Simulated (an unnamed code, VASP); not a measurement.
## TaAu (Au-Ta-Ta-Au stack, (111) layers) in two plane-wave programs

Wanted: the spread between two codes on one cell, functional and k mesh. The cell is taken from a series of runs on this material, whose earlier steps may have relaxed, scaled, displaced or heated it; both programs get it as it stands.

Program: the unnamed code. Level of theory: plane waves, with VASP 6.6.1 beside it; LDA. Results are calculated unless marked as measured.

### 1. Starting point

The cell holds 4 atoms: 2 Au and 2 Ta. Its edges and angles: a = 2.826 Å, b = 2.826 Å, c = 38.246 Å, α = 90.0°, β = 90.0°, γ = 120.0°. It derives from TaAu. Vacuum lies along c.

### 2. VASP: zone-centre phonons, LDA

Second derivatives magnify differences that forces hide, and they need a tight electronic threshold.

Lines of VASP's logs that name or quote its potential files are left out.

Input file INCAR:

```
SYSTEM = TaAu
PREC = Accurate
ENCUT = 500
EDIFF = 1E-08
NELM = 120
ISMEAR = 1
SIGMA = 0.2
LREAL = .FALSE.
ALGO = Normal
GGA = PW92
NBANDS = 28
LASPH = .TRUE.
LORBIT = 11
LWAVE = .FALSE.
LCHARG = .FALSE.
ISIF = 2
IBRION = 8
GGA_COMPAT = .FALSE.
NELMDL = -8
KPAR = 2
```

Input file POSCAR:

```
TaAu
1.0
    2.8264325934      0.0000027669      0.0000000000
   -1.4132186929      2.4477610445      0.0000000000
    0.0000000000      0.0000000000     38.2464778836
Au Ta
2 2
Direct
    0.0000000000      0.0000000000      0.1441661372
    0.0000000000      0.0000000000      0.3323023119
    0.3333333333      0.6666666667      0.2051030032
    0.6666666667      0.3333333333      0.2713654459
```

Input file KPOINTS:

```
Automatic mesh
0
Gamma
6 6 1
0 0 0
```

Potentials, in the order of the species: Au and Ta_pv (LDA family, release 64).

Run with:

```sh
mpirun -np 2 vasp_std
```

Numbers of over 12 decimals in the logs are rounded to 6 here.

What it wrote:

```text
[banner, memory and clock lines left out]
running    2 mpi-ranks, on    1 nodes
 distrk:  each k-point on    1 cores,    2 groups
 distr:  one band on    1 cores,    1 groups

 POSCAR found type information on POSCAR AuTa
 POSCAR found :  2 types and       4 ions
|                                                                             |
|               ----> ADVICE to this user running VASP <----                  |
|                                                                             |
|     You enforced a specific xc type in the INCAR file but a different       |
|     [... a line on the potential file left out ...]
|     I HOPE YOU KNOW WHAT YOU ARE DOING!                                     |
|                                                                             |

 LDA part: xc-table for (Slater(with rela. corr.)+PW92), standard interpolation
 POSCAR, INCAR and KPOINTS ok, starting setup
 FFT: planning ... GRIDC
 FFT: planning ... GRID_SOFT
 FFT: planning ... GRID
 WAVECAR not read
 entering main loop
       N       E                     dE             d eps       ncg     rms          rms(c)
DAV:   1     0.309435031816E+03    0.30944E+03   -0.21357E+04   472   0.125E+03
DAV:   2    -0.234209386114E+02   -0.33286E+03   -0.32654E+03   520   0.296E+02
DAV:   3    -0.371478239470E+02   -0.13727E+02   -0.13262E+02   456   0.580E+01
DAV:   4    -0.375819542356E+02   -0.43413E+00   -0.42379E+00   568   0.959E+00
DAV:   5    -0.375905116626E+02   -0.85574E-02   -0.85306E-02   520   0.122E+00
DAV:   6    -0.375908579105E+02   -0.34625E-03   -0.34622E-03   568   0.233E-01
DAV:   7    -0.375908702106E+02   -0.12300E-04   -0.12300E-04   516   0.404E-02
DAV:   8    -0.375908710654E+02   -0.85482E-06   -0.85463E-06   588   0.883E-03    0.246E+01
DAV:   9    -0.389323086817E+02   -0.13414E+01   -0.77166E+01   476   0.528E+01    0.220E+01
DAV:  10    -0.333433535221E+02    0.55890E+01   -0.44364E+01   420   0.242E+01    0.999E+00
DAV:  11    -0.331608315205E+02    0.18252E+00   -0.27058E+00   432   0.806E+00    0.135E+00
DAV:  12    -0.331502759802E+02    0.10556E-01   -0.11399E-01   468   0.197E+00    0.725E-01
DAV:  13    -0.331488515855E+02    0.14244E-02   -0.50765E-03   508   0.405E-01    0.509E-01
DAV:  14    -0.331487857449E+02    0.65841E-04   -0.89907E-03   452   0.409E-01    0.175E-01
[...]
DAV:  24    -0.331477404757E+02   -0.16189E-05   -0.11369E-07   292   0.592E-04    0.308E-04
DAV:  25    -0.331477417456E+02   -0.12700E-05   -0.36716E-08   292   0.411E-04    0.129E-04
DAV:  26    -0.331477422989E+02   -0.55327E-06   -0.12713E-08   272   0.340E-04    0.102E-04
DAV:  27    -0.331477424982E+02   -0.19934E-06   -0.33896E-09   264   0.159E-04    0.601E-05
DAV:  28    -0.331477426016E+02   -0.10334E-06   -0.18537E-09   240   0.946E-05    0.299E-05
DAV:  29    -0.331477426346E+02   -0.33061E-07   -0.25282E-10   248   0.629E-05    0.835E-06
DAV:  30    -0.331477426470E+02   -0.12390E-07    0.69804E-11   216   0.276E-05    0.417E-06
DAV:  31    -0.331477426551E+02   -0.81222E-08    0.78154E-11   224   0.206E-05
   1 F= -.33147743E+02 E0= -.33145982E+02  d E =-.528099E-02
 Linear response reoptimize wavefunctions to high precision
DAV:   1    -0.331477426568E+02   -0.16516E-08    0.15825E-10   212   0.134E-05
DAV:   2    -0.331477426567E+02    0.94587E-10    0.16494E-10   208   0.572E-06
 Linear response DOF=           4
 Linear response progress:
  Degree of freedom:   1/  4
       N       E                     dE             d eps       ncg     rms          rms(c)
RMM:   1    -0.268506924765E+00   -0.26851E+00   -0.23092E-01  1919   0.264E+00
RMM:   2    -0.267935064390E+00    0.57186E-03   -0.98959E-03  1592   0.468E-01    0.987E-02
RMM:   3    -0.267258630475E+00    0.67643E-03   -0.43885E-04  1761   0.979E-02    0.516E-02
RMM:   4    -0.266827266071E+00    0.43136E-03   -0.68432E-04  1867   0.102E-01    0.150E-02
RMM:   5    -0.266825501497E+00    0.17646E-05   -0.12822E-05  1816   0.177E-02    0.960E-03
RMM:   6    -0.266801230111E+00    0.24271E-04   -0.48776E-06  1876   0.872E-03    0.195E-02
RMM:   7    -0.266737057879E+00    0.64172E-04   -0.33471E-06  1850   0.738E-03    0.804E-04
RMM:   8    -0.266733113311E+00    0.39446E-05   -0.23108E-07  1912   0.195E-03    0.740E-04
RMM:   9    -0.266732667870E+00    0.44544E-06   -0.36994E-08  1908   0.805E-04    0.284E-04
RMM:  10    -0.266732707675E+00   -0.39805E-07   -0.20248E-09  1959   0.374E-04    0.125E-04
RMM:  11    -0.266732714317E+00   -0.66419E-08   -0.13429E-08  2029   0.166E-04    0.446E-05
 first order change of Fermi-energy   0.24928E-03
 force on displaced ion       1 direction 1 :  -1.251   0.001   0.002
 Linear response progress:
  Degree of freedom:   2/  4
       N       E                     dE             d eps       ncg     rms          rms(c)
RMM:   1    -0.361334304447E+00   -0.36133E+00   -0.24525E-01   734   0.282E+00
RMM:   2    -0.359396083653E+00    0.19382E-02   -0.20131E-02   564   0.632E-01    0.165E-01
RMM:   3    -0.360051076725E+00   -0.65499E-03   -0.11995E-03   613   0.158E-01    0.226E-01
RMM:   4    -0.359464497129E+00    0.58658E-03   -0.19614E-04   638   0.591E-02    0.111E-01
RMM:   5    -0.360487229877E+00   -0.10227E-02   -0.58822E-04   732   0.992E-02    0.210E-01
RMM:   6    -0.359929925527E+00    0.55730E-03   -0.40968E-04   688   0.739E-02    0.831E-02
RMM:   7    -0.359700382983E+00    0.22954E-03   -0.10121E-04   663   0.383E-02    0.104E-02
RMM:   8    -0.359673773989E+00    0.26609E-04   -0.11348E-05   638   0.144E-02    0.511E-03
RMM:   9    -0.359636512319E+00    0.37262E-04   -0.20296E-06   631   0.663E-03    0.220E-03
RMM:  10    -0.359624472389E+00    0.12040E-04   -0.26125E-07   701   0.217E-03    0.133E-03
RMM:  11    -0.359621356843E+00    0.31155E-05    0.68446E-08   629   0.100E-03    0.195E-04
RMM:  12    -0.359619368087E+00    0.19888E-05    0.11704E-09   656   0.288E-04    0.761E-05
RMM:  13    -0.359618926951E+00    0.44114E-06    0.14177E-08   688   0.111E-04    0.352E-05
RMM:  14    -0.359618754255E+00    0.17270E-06    0.13422E-08   690   0.531E-05    0.222E-05
RMM:  15    -0.359618490685E+00    0.26357E-06    0.38953E-08   671   0.499E-05    0.134E-05
RMM:  16    -0.359618340944E+00    0.14974E-06    0.52335E-08   680   0.421E-05    0.576E-06
RMM:  17    -0.359618293192E+00    0.47752E-07    0.19014E-07   676   0.154E-05    0.436E-06
RMM:  18    -0.359618248969E+00    0.44222E-07    0.40823E-08   619   0.146E-05    0.331E-06
RMM:  19    -0.359618252743E+00   -0.37733E-08    0.53258E-08   563   0.992E-06    0.129E-06
 first order change of Fermi-energy   0.28501E+00
 force on displaced ion       1 direction 3 :   0.000   0.000  -5.222
 Linear response progress:
  Degree of freedom:   3/  4
       N       E                     dE             d eps       ncg     rms          rms(c)
RMM:   1    -0.115230040428E+00   -0.11523E+00    0.13290E+01  1137   0.207E+01
RMM:   2    -0.146755828995E+00   -0.31526E-01   -0.34847E-02  1737   0.115E+00    0.129E-01
RMM:   3    -0.145827063170E+00    0.92877E-03   -0.43874E-03  2007   0.274E-01    0.617E-02
RMM:   4    -0.145127651093E+00    0.69941E-03   -0.49476E-04  2280   0.106E-01    0.296E-02
RMM:   5    -0.144858797083E+00    0.26885E-03   -0.57563E-05  2297   0.287E-02    0.823E-03
RMM:   6    -0.144838977155E+00    0.19820E-04   -0.38476E-05  2139   0.151E-02    0.274E-02
RMM:   7    -0.144805094870E+00    0.33882E-04   -0.34184E-05  2012   0.102E-02    0.115E-03
RMM:   8    -0.144807866108E+00   -0.27712E-05   -0.24512E-05  2349   0.397E-03    0.803E-04
RMM:   9    -0.144808809957E+00   -0.94385E-06   -0.15910E-05  2207   0.192E-03    0.427E-04
RMM:  10    -0.144809313005E+00   -0.50305E-06   -0.10400E-05  2231   0.110E-03    0.238E-04
RMM:  11    -0.144809699752E+00   -0.38675E-06   -0.65876E-06  2302   0.716E-04    0.142E-04
RMM:  12    -0.144810020895E+00   -0.32114E-06   -0.49690E-06  2252   0.481E-04    0.810E-05
RMM:  13    -0.144810241618E+00   -0.22072E-06   -0.32908E-06  2402   0.310E-04    0.241E-05
RMM:  14    -0.144810260134E+00   -0.18515E-07   -0.25505E-06  2207   0.211E-04    0.111E-05
[...]
RMM:  19    -0.144810275258E+00   -0.23026E-08   -0.63084E-07  1943   0.496E-05    0.814E-06
RMM:  20    -0.144810276903E+00   -0.16450E-08   -0.49362E-07  1952   0.362E-05    0.124E-05
RMM:  21    -0.144810274966E+00    0.19364E-08   -0.37232E-07  2325   0.334E-05    0.377E-06
RMM:  22    -0.144810275308E+00   -0.34234E-09   -0.28884E-07  1429   0.210E-05    0.457E-06
RMM:  23    -0.144810275258E+00    0.50923E-10   -0.21758E-07  1051   0.165E-05    0.474E-06
RMM:  24    -0.144810275099E+00    0.15816E-09   -0.16800E-07   856   0.131E-05    0.533E-06
RMM:  25    -0.144810274331E+00    0.76797E-09   -0.12747E-07  2146   0.128E-05    0.260E-06
RMM:  26    -0.144810273969E+00    0.36260E-09   -0.98474E-08  1316   0.895E-06    0.197E-06
 first order change of Fermi-energy  -0.67237E-04
 force on displaced ion       3 direction 1 :  -0.069   0.002   0.001
 Linear response progress:
  Degree of freedom:   4/  4
       N       E                     dE             d eps       ncg     rms          rms(c)
RMM:   1    -0.257617382792E+00   -0.25762E+00    0.11839E+01   405   0.206E+01
RMM:   2    -0.294065773438E+00   -0.36448E-01   -0.44184E-02   608   0.127E+00    0.192E-01
RMM:   3    -0.294420156397E+00   -0.35438E-03   -0.44598E-03   673   0.253E-01    0.158E-01
RMM:   4    -0.296802091721E+00   -0.23819E-02   -0.38605E-03   773   0.157E-01    0.383E-01
RMM:   5    -0.293901792553E+00    0.29003E-02   -0.66709E-04   633   0.101E-01    0.809E-02
RMM:   6    -0.293710131458E+00    0.19166E-03   -0.32077E-04   701   0.634E-02    0.170E-02
RMM:   7    -0.293594434386E+00    0.11570E-03   -0.65580E-05   663   0.247E-02    0.174E-02
RMM:   8    -0.293600110580E+00   -0.56762E-05   -0.20074E-05   669   0.145E-02    0.109E-02
RMM:   9    -0.293586614791E+00    0.13496E-04   -0.23094E-05   724   0.549E-03    0.240E-03
RMM:  10    -0.293592768751E+00   -0.61540E-05   -0.57109E-05   762   0.251E-03    0.600E-04
RMM:  11    -0.293588575641E+00    0.41931E-05   -0.12804E-05   786   0.890E-04    0.206E-04
RMM:  12    -0.293587492796E+00    0.10828E-05   -0.41808E-06   744   0.410E-04    0.994E-05
RMM:  13    -0.293587705795E+00   -0.21300E-06   -0.39134E-06   755   0.201E-04    0.423E-05
RMM:  14    -0.293587672458E+00    0.33337E-07   -0.29183E-06   773   0.108E-04    0.214E-05
RMM:  15    -0.293587565523E+00    0.10694E-06   -0.14105E-06   738   0.849E-05    0.152E-05
RMM:  16    -0.293587556867E+00    0.86558E-08   -0.86619E-07   736   0.545E-05    0.628E-06
RMM:  17    -0.293587489110E+00    0.67756E-07   -0.30791E-07   713   0.560E-05    0.395E-06
RMM:  18    -0.293587471616E+00    0.17494E-07   -0.18568E-07   717   0.214E-05    0.293E-06
RMM:  19    -0.293587454769E+00    0.16847E-07   -0.23668E-07   633   0.194E-05    0.277E-06
RMM:  20    -0.293587429386E+00    0.25383E-07   -0.94513E-08   622   0.143E-05    0.160E-06
RMM:  21    -0.293587429688E+00   -0.30231E-09   -0.14554E-07   614   0.846E-06    0.175E-06
RMM:  22    -0.293587421931E+00    0.77572E-08   -0.71055E-08   535   0.628E-06    0.122E-06
 first order change of Fermi-energy  -0.29582E+00
 force on displaced ion       3 direction 3 :  -0.000   0.000 -12.064
 Linear response finished
```

Parts of OUTCAR (step 2):

```text
ion  position               nearest neighbor table
   1  0.000  0.000  0.144-   3 2.85   3 2.85   3 2.85
   2  0.000  0.000  0.332-   4 2.85   4 2.85   4 2.85
   3  0.333  0.667  0.205-   1 2.85   1 2.85   1 2.85   4 3.01   4 3.01   4 3.01
   4  0.667  0.333  0.271-   2 2.85   2 2.85   2 2.85   3 3.01   3 3.01   3 3.01

  LATTYP: Found a hexagonal cell.
 ALAT       =     2.8264325934
 C/A-ratio  =    13.5317141378

 Subroutine GETGRP returns: Found 12 space group operations
 (whereof  6 operations were pure point group operations)

The static configuration has the point symmetry C_3v.
 The point group associated with its full space group is D_3d.

 Found      7 irreducible k-points:

   k-points           NKPTS =      7   k-points in BZ     NKDIM =      7   number of bands    NBANDS=     28

   dimension x,y,z NGX =    24 NGY =   24 NGZ =  280
   dimension x,y,z NGXF=    48 NGYF=   48 NGZF=  560

   ENCUT  =  500.0 eV  36.75 Ry    6.06 a.u.   5.15  5.15 69.73*2*pi/ulx,y,z

   NELECT =      44.0000    total number of electrons

 k-points in reciprocal lattice and weights: Automatic mesh
   0.00000000  0.00000000  0.00000000       0.028
   0.16666667 -0.00000000  0.00000000       0.167
   0.33333333  0.00000000  0.00000000       0.167
   0.50000000 -0.00000000  0.00000000       0.083
   0.16666667  0.16666667  0.00000000       0.167
   0.33333333  0.16666667  0.00000000       0.333
   0.33333333  0.33333333  0.00000000       0.056

 average (electrostatic) potential at core
       1 -75.6441       2 -75.6441       3 -44.3552       4 -44.3553

  Total       -0.1267375     -0.1267375      0.5834857     -0.0000000      0.0000000     -0.0000000
  in kB       -0.7673902     -0.7673902      3.5329821     -0.0000000      0.0000000     -0.0000000
  external PRESSURE =       0.6660673 kB  Pullay stress =       0.0000000 kB

  energy-cutoff  :      500.00
  volume of cell :      264.61
      direct lattice vectors                 reciprocal lattice vectors
     2.826432593  0.000002767  0.000000000     0.353802683  0.204268536  0.000000000
    -1.413218693  2.447761044  0.000000000    -0.000000400  0.408536379  0.000000000
     0.000000000  0.000000000 38.246477884     0.000000000  0.000000000  0.026146198

 POSITION                                       TOTAL-FORCE (eV/Angst)
 -----------------------------------------------------------------------------------
      0.00000      0.00000      5.51385        -0.000000     -0.000000     -0.049711
      0.00000      0.00000     12.70939         0.000000      0.000000      0.049711
     -0.00000      1.63184      7.84447        -0.000000      0.000000     -0.104065
      1.41322      0.81592     10.37877         0.000000      0.000000      0.104065
 -----------------------------------------------------------------------------------
    total drift:                               -0.000000     -0.000000     -0.000063

 Eigenvectors and eigenvalues of the dynamical matrix
 ----------------------------------------------------

   1 f  =    5.246477 THz    32.964588 2PiTHz  175.003638 cm-1    21.697676 meV
             X         Y         Z           dx          dy          dz
      0.000000  0.000000  5.513847    -0.000000   -0.000000    0.206417
      0.000000  0.000000 12.709393    -0.000000   -0.000000   -0.206417
     -0.000002  1.631842  7.844467     0.000000    0.000000   -0.676308
      1.413215  0.815922 10.378773     0.000000    0.000000    0.676308

   2 f  =    3.669142 THz    23.053897 2PiTHz  122.389390 cm-1    15.174344 meV
             X         Y         Z           dx          dy          dz
      0.000000  0.000000  5.513847    -0.000000   -0.000000    0.489194
      0.000000  0.000000 12.709393    -0.000000   -0.000000    0.489194
     -0.000002  1.631842  7.844467     0.000000    0.000000   -0.510578
      1.413215  0.815922 10.378773     0.000000    0.000000   -0.510578

   3 f  =    2.135291 THz    13.416429 2PiTHz   71.225639 cm-1     8.830850 meV
             X         Y         Z           dx          dy          dz
      0.000000  0.000000  5.513847    -0.000000   -0.000000   -0.676308
      0.000000  0.000000 12.709393    -0.000000   -0.000000    0.676308
     -0.000002  1.631842  7.844467     0.000000    0.000000   -0.206417
      1.413215  0.815922 10.378773     0.000000    0.000000    0.206417

   4 f  =    1.832465 THz    11.513714 2PiTHz   61.124438 cm-1     7.578461 meV
             X         Y         Z           dx          dy          dz
      0.000000  0.000000  5.513847    -0.482427   -0.071646    0.000000
      0.000000  0.000000 12.709393    -0.482427   -0.071646   -0.000000
     -0.000002  1.631842  7.844467     0.506433    0.075211    0.000000
      1.413215  0.815922 10.378773     0.506433    0.075211    0.000000

   5 f  =    1.832465 THz    11.513714 2PiTHz   61.124438 cm-1     7.578461 meV
             X         Y         Z           dx          dy          dz
      0.000000  0.000000  5.513847    -0.071646    0.482427    0.000000
      0.000000  0.000000 12.709393    -0.071646    0.482427    0.000000
     -0.000002  1.631842  7.844467     0.075211   -0.506433    0.000000
      1.413215  0.815922 10.378773     0.075211   -0.506433    0.000000

   6 f  =    1.399366 THz     8.792476 2PiTHz   46.677825 cm-1     5.787310 meV
             X         Y         Z           dx          dy          dz
      0.000000  0.000000  5.513847    -0.658570   -0.097800   -0.000000
      0.000000  0.000000 12.709393     0.658570    0.097800   -0.000000
     -0.000002  1.631842  7.844467     0.235579    0.034984   -0.000000
      1.413215  0.815922 10.378773    -0.235579   -0.034984   -0.000000

   7 f  =    1.399366 THz     8.792476 2PiTHz   46.677825 cm-1     5.787310 meV
             X         Y         Z           dx          dy          dz
      0.000000  0.000000  5.513847     0.097800   -0.658570    0.000000
      0.000000  0.000000 12.709393    -0.097800    0.658570    0.000000
     -0.000002  1.631842  7.844467    -0.034984    0.235579    0.000000
      1.413215  0.815922 10.378773     0.034984   -0.235579    0.000000

   8 f/i=    0.000685 THz     0.004306 2PiTHz    0.022860 cm-1     0.002834 meV
             X         Y         Z           dx          dy          dz
      0.000000  0.000000  5.513847    -0.000000    0.000000   -0.510578
      0.000000  0.000000 12.709393    -0.000000    0.000000   -0.510578
     -0.000002  1.631842  7.844467    -0.000000    0.000000   -0.489194
      1.413215  0.815922 10.378773    -0.000000    0.000000   -0.489194

   9 f/i=    0.005629 THz     0.035369 2PiTHz    0.187769 cm-1     0.023280 meV
             X         Y         Z           dx          dy          dz
      0.000000  0.000000  5.513847    -0.173215    0.481796    0.000000
      0.000000  0.000000 12.709393    -0.173215    0.481796    0.000000
     -0.000002  1.631842  7.844467    -0.165004    0.458959    0.000000
      1.413215  0.815922 10.378773    -0.165004    0.458959    0.000000

  10 f/i=    0.005629 THz     0.035369 2PiTHz    0.187769 cm-1     0.023280 meV
             X         Y         Z           dx          dy          dz
      0.000000  0.000000  5.513847    -0.481796   -0.173215   -0.000000
      0.000000  0.000000 12.709393    -0.481796   -0.173215   -0.000000
     -0.000002  1.631842  7.844467    -0.458959   -0.165004   -0.000000
      1.413215  0.815922 10.378773    -0.458959   -0.165004   -0.000000

  11 f/i=    1.423503 THz     8.944131 2PiTHz   47.482935 cm-1     5.887131 meV
             X         Y         Z           dx          dy          dz
      0.000000  0.000000  5.513847     0.034986   -0.235579    0.000000
      0.000000  0.000000 12.709393    -0.034986    0.235579    0.000000
     -0.000002  1.631842  7.844467     0.097805   -0.658569    0.000000
      1.413215  0.815922 10.378773    -0.097805    0.658569    0.000000

  12 f/i=    1.423503 THz     8.944131 2PiTHz   47.482935 cm-1     5.887131 meV
             X         Y         Z           dx          dy          dz
      0.000000  0.000000  5.513847     0.235579    0.034986   -0.000000
      0.000000  0.000000 12.709393    -0.235579   -0.034986    0.000000
     -0.000002  1.631842  7.844467     0.658569    0.097805    0.000000
      1.413215  0.815922 10.378773    -0.658569   -0.097805    0.000000

 ELASTIC MODULI CONTR FROM IONIC RELAXATION (kBar)
 Direction    XX          YY          ZZ          XY          YZ          ZX
 --------------------------------------------------------------------------------
 XX        -280.3538   -181.2553   -363.4617     -0.0000     60.3578     -0.0002
 YY        -181.2553   -280.3538   -363.4617     -0.0000    -60.3578      0.0002
 ZZ        -363.4617   -363.4617   -636.8041     -0.0000      0.0000     -0.0000
 XY          -0.0000     -0.0000     -0.0000    -49.5492      0.0002     84.7725
 YZ          60.3578    -60.3578      0.0000      0.0002    -73.5241     -0.0000
 ZX          -0.0002      0.0002     -0.0000     84.7725     -0.0000   -145.0352
 --------------------------------------------------------------------------------
```

[end of part 1 of 2]

[Lines on the potential files, build, host, timing and source positions are cut from VASP's logs without a mark.]

[Logs are printed without paths, hosts, clocks, repeated set-up lines and the standing remarks that a program may print on its own settings, such as how far it seeks lower states.]

[Hosts, paths, dates, database ids (printed as entryN), source tags and the programs' standing remarks are cut or masked in the printed files.]

[VASP runs that did not converge can be left out without a line of their own.]
